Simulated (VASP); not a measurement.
Method: PBEsol GGA, VASP's PBE PAW potentials (set 64) (plane waves; VASP).

VASP input:

### POSCAR
```
TaAs
5.9852990
 -0.2934274461   0.2934274461   1.0000000000
  0.2934274461  -0.2934274461   1.0000000000
  0.2934274461   0.2934274461  -1.0000000000
Ta As
2 2
Direct
  0.4999700000   0.9999700000   0.5000000000
  0.7499700000   0.7499700000   0.0000000000
  0.0826300000   0.5826300000   0.5000000000
  0.3326300000   0.3326300000   0.0000000000
```

**KPOINTS**
```
Automatic mesh
0
Gamma
8 8 8
0.5 0.5 0.5
```

### INCAR
```
SYSTEM = TaAs
PREC = Accurate; ENCUT = 150; LREAL = F
LASPH = T
EDIFF = 1E-04; NELM = 100; ALGO = Normal
LMAXMIX = 6
ISMEAR = 0; SIGMA = 0.2
GGA = PS
ISIF = 2
LWAVE = F; LCHARG = F
```

POTCAR, in this order: Ta_pv As (PBE.64 set). Program: vasp_std.

Output of the run:

OUTCAR:
```
 ion  position               nearest neighbor table
   1  0.500  1.000  0.500-   4 2.66   4 2.66   3 2.67   3 2.67   3 2.67   3 2.67   2 3.47   2 3.47
                             2 3.47   2 3.47
   2  0.750  0.750  0.000-   3 2.66   3 2.66   4 2.67   4 2.67   4 2.67   4 2.67   1 3.47   1 3.47
                             1 3.47   1 3.47
   3  0.083  0.583  0.500-   2 2.66   2 2.66   1 2.67   1 2.67   1 2.67   1 2.67
   4  0.333  0.333  0.000-   1 2.66   1 2.66   2 2.67   2 2.67   2 2.67   2 2.67
  LATTYP: Found a body centered tetragonal cell.
 ALAT       =     3.5125020000
 C/A-ratio  =     3.4079974901
 Subroutine PRICEL returns:
 Original cell was already a primitive cell.
 Subroutine GETGRP returns: Found  8 space group operations
The static configuration has the point symmetry C_2v.
 The point group associated with its full space group is C_4v.
The dynamic configuration has the point symmetry C_2v.
 Subroutine INISYM returns: Found  8 space group operations
 Subroutine IBZKPT returns following result:
 Found     56 irreducible k-points:

 Following reciprocal coordinates:
            Coordinates               Weight
  0.062500  0.062500  0.062500      8.000000
  0.187500  0.062500  0.062500     16.000000
  0.312500  0.062500  0.062500     16.000000
  0.437500  0.062500  0.062500      8.000000
 -0.062500  0.062500  0.062500      4.000000
  0.187500  0.187500  0.062500      8.000000
  0.312500  0.187500  0.062500     16.000000
  0.437500  0.187500  0.062500     16.000000
 -0.437500  0.187500  0.062500     16.000000
 -0.312500  0.187500  0.062500      8.000000
 -0.187500  0.187500  0.062500      8.000000
 -0.062500  0.187500  0.062500      8.000000
  0.312500  0.312500  0.062500      8.000000
  0.437500  0.312500  0.062500     16.000000
 -0.437500  0.312500  0.062500      8.000000
 -0.312500  0.312500  0.062500      8.000000
 -0.187500  0.312500  0.062500     16.000000
 -0.062500  0.312500  0.062500      8.000000
  0.437500  0.437500  0.062500      4.000000
 -0.437500  0.437500  0.062500      8.000000
 -0.312500  0.437500  0.062500     16.000000
 -0.187500  0.437500  0.062500     16.000000
 -0.062500  0.437500  0.062500      8.000000
 -0.437500 -0.437500  0.062500      8.000000
 -0.312500 -0.437500  0.062500     16.000000
 -0.187500 -0.437500  0.062500     16.000000
 -0.062500 -0.437500  0.062500      8.000000
 -0.312500 -0.312500  0.062500      8.000000
 -0.187500 -0.312500  0.062500     16.000000
 -0.062500 -0.312500  0.062500      8.000000
 -0.187500 -0.187500  0.062500      8.000000
 -0.062500 -0.187500  0.062500      8.000000
 -0.062500 -0.062500  0.062500      2.000000
  0.187500  0.187500  0.187500      8.000000
  0.312500  0.187500  0.187500      8.000000
 -0.187500  0.187500  0.187500      4.000000
  0.312500  0.312500  0.187500      4.000000
 -0.312500  0.312500  0.187500      8.000000
 -0.187500  0.312500  0.187500      8.000000
 -0.437500  0.437500  0.187500      8.000000
   k-points           NKPTS =     56   k-points in BZ     NKDIM =     56   number of bands    NBANDS=     20
   number of dos      NEDOS =    301   number of ions     NIONS =      4
   total plane-waves  NPLWV =  21952
   dimension x,y,z NGX =    28 NGY =   28 NGZ =   28
   dimension x,y,z NGXF=    56 NGYF=   56 NGZF=   56
   ions per type =               2   2
   PREC   = accura    normal or accurate (medium, high low for compatibility)
   ISTART =      0    job   : 0-new  1-cont  2-samecut
   ICHARG =      2    charge: 1-file 2-atom 10-const
   ISPIN  =      1    spin polarized calculation?
   LNONCOLLINEAR =      F non collinear calculations
   LSORBIT =      F    spin-orbit coupling
   INIWAV =      1    electr: 0-lowe 1-rand  2-diag
...
```

File OSZICAR:
```
       N       E                     dE             d eps       ncg     rms          rms(c)
DAV:   1     0.912546851659E+02    0.91255E+02   -0.90765E+03  2688   0.623E+02
DAV:   2    -0.367617893708E+02   -0.12802E+03   -0.12356E+03  2908   0.212E+02
DAV:   3    -0.404233975221E+02   -0.36616E+01   -0.35963E+01  2788   0.334E+01
DAV:   4    -0.404826999098E+02   -0.59302E-01   -0.58853E-01  2952   0.331E+00
DAV:   5    -0.404838141803E+02   -0.11143E-02   -0.11130E-02  2740   0.342E-01    0.208E+01
DAV:   6    -0.380335846348E+02    0.24502E+01   -0.83095E+00  2672   0.168E+01    0.843E+00
DAV:   7    -0.378622992333E+02    0.17129E+00   -0.81851E-01  3056   0.560E+00    0.212E+00
DAV:   8    -0.378364102761E+02    0.25889E-01   -0.77137E-02  2896   0.116E+00    0.348E-01
DAV:   9    -0.378356955212E+02    0.71475E-03   -0.77222E-03  2896   0.459E-01    0.160E-01
DAV:  10    -0.378355182053E+02    0.17732E-03   -0.11239E-03  2828   0.218E-01    0.316E-02
DAV:  11    -0.378355236221E+02   -0.54167E-05   -0.26762E-05  1724   0.305E-02
   1 F= -.37835524E+02 E0= -.37827470E+02  d E =-.161068E-01
```

**OUTCAR**
```
------------------------ aborting loop because EDIFF is reached ----------------------------------------
  FORCE on cell =-STRESS in cart. coord.  units (eV):
  Direction    XX          YY          ZZ          XY          YZ          ZX
  --------------------------------------------------------------------------------------
  Total      -18.7196836    -18.7196836    -18.3982480      0.0000000      0.0000000      0.0000000
  in kB     -406.1533822   -406.1533822   -399.1793251      0.0000000      0.0000000      0.0000000
  external PRESSURE =    -403.8286965 kB  Pullay stress =       0.0000000 kB
  volume of cell :       73.84
      direct lattice vectors                 reciprocal lattice vectors
    -1.756251000  1.756251000  5.985299000     0.000000000  0.284697347  0.083538015
     1.756251000 -1.756251000  5.985299000     0.284697347  0.000000000  0.083538015
     1.756251000  1.756251000 -5.985299000     0.284697347  0.284697347  0.000000000
 POSITION                                       TOTAL-FORCE (eV/Angst)
 -----------------------------------------------------------------------------------
      1.75625      0.00000      5.98494         0.000000     -0.000000     -0.008245
      0.00000      0.00000      8.97759        -0.000000      0.000000     -0.008245
      1.75625      0.00000      0.98913         0.000000      0.000000      0.008245
      0.00000      0.00000      3.98178         0.000000      0.000000      0.008245
 -----------------------------------------------------------------------------------
    total drift:                               -0.000003     -0.000003      0.000094
  FREE ENERGIE OF THE ION-ELECTRON SYSTEM (eV)
  ---------------------------------------------------
  free  energy   TOTEN  =       -37.8355236221 eV

  energy  without entropy=      -37.8194168177  energy(sigma->0) =      -37.82747022
```
(Selected blocks of OUTCAR.)

File OUTCAR:
```
 val. band max:        6.2401240994   @ k =  -0.1875  -0.4375   0.1875

 cond. band min:       6.3409375555   @ k =  -0.1875   0.3125   0.1875


 Fermi energy:         6.3194818425

 k-point     1 :       0.0625    0.0625    0.0625
  band No.  band energies     occupation
      1     -29.1572      2.00000
      2     -29.1420      2.00000
      3     -29.1143      2.00000
      4     -29.0256      2.00000
      5     -29.0050      2.00000
      6     -28.9683      2.00000
      7      -6.9348      2.00000
      8      -4.9160      2.00000
      9      -0.0757      2.00000
     10       2.5833      2.00000
     11       3.3431      2.00000
     12       3.3742      2.00000
     13       3.5050      2.00000
     14       4.4283      2.00000
     15       5.1709      2.00000
     16       5.3011      2.00000
     17       6.7506      0.00230
     18       7.1189      0.00000
     19       8.6109      0.00000
     20       8.8975      0.00000

 k-point     2 :       0.1875    0.0625    0.0625
  band No.  band energies     occupation
      1     -29.2057      2.00000
      2     -29.1555      2.00000
      3     -29.0996      2.00000
      4     -29.0641      2.00000
      5     -29.0225      2.00000
      6     -28.9820      2.00000
      7      -6.3899      2.00000
      8      -4.8343      2.00000
      9       0.3192      2.00000
     10       1.6036      2.00000
     11       2.2340      2.00000
     12       3.0354      2.00000
     13       3.6124      2.00000
     14       4.4567      2.00000
     15       5.1065      2.00000
     16       5.6939      1.99999
     17       6.5942      0.05204
     18       7.0366      0.00000
     19       8.1644      0.00000
     20       8.9563      0.00000

 k-point     3 :       0.3125    0.0625    0.0625
  band No.  band energies     occupation
      1     -29.2309      2.00000
      2     -29.1493      2.00000
      3     -29.0975      2.00000
      4     -29.0588      2.00000
      5     -29.0158      2.00000
...
```

The cut-off of 150 eV is too low for these potentials: the total energy isn't converged in it, and much of the large negative pressure is a Pulay error, which pulls relaxed volumes low.  Unless said otherwise, spin-orbit coupling is left out, though it shifts the bands of the heavy elements here.

The structure comes from a computed database's TaAs entry; how it stands against other phases isn't given here. The cell was not relaxed at this level. The k-mesh is coarse (spacing up to 0.32 per Å, 2π included), so the numbers may not be converged in it. The gap between the printed band edges is an artefact of this mesh, which misses the points where the bands touch: TaAs is a semimetal. The run is one of a series of settings (EDIFF = 1E-04, ENCUT = 150, GGA = PS, ISMEAR = 0, SIGMA = 0.2, KPOINTS 8×8×8 Γ-centred mesh shifted by (0.5, 0.5, 0.5), POTCAR Ta_pv As (PBE.64 set) against the base run), some of them coarse on purpose.
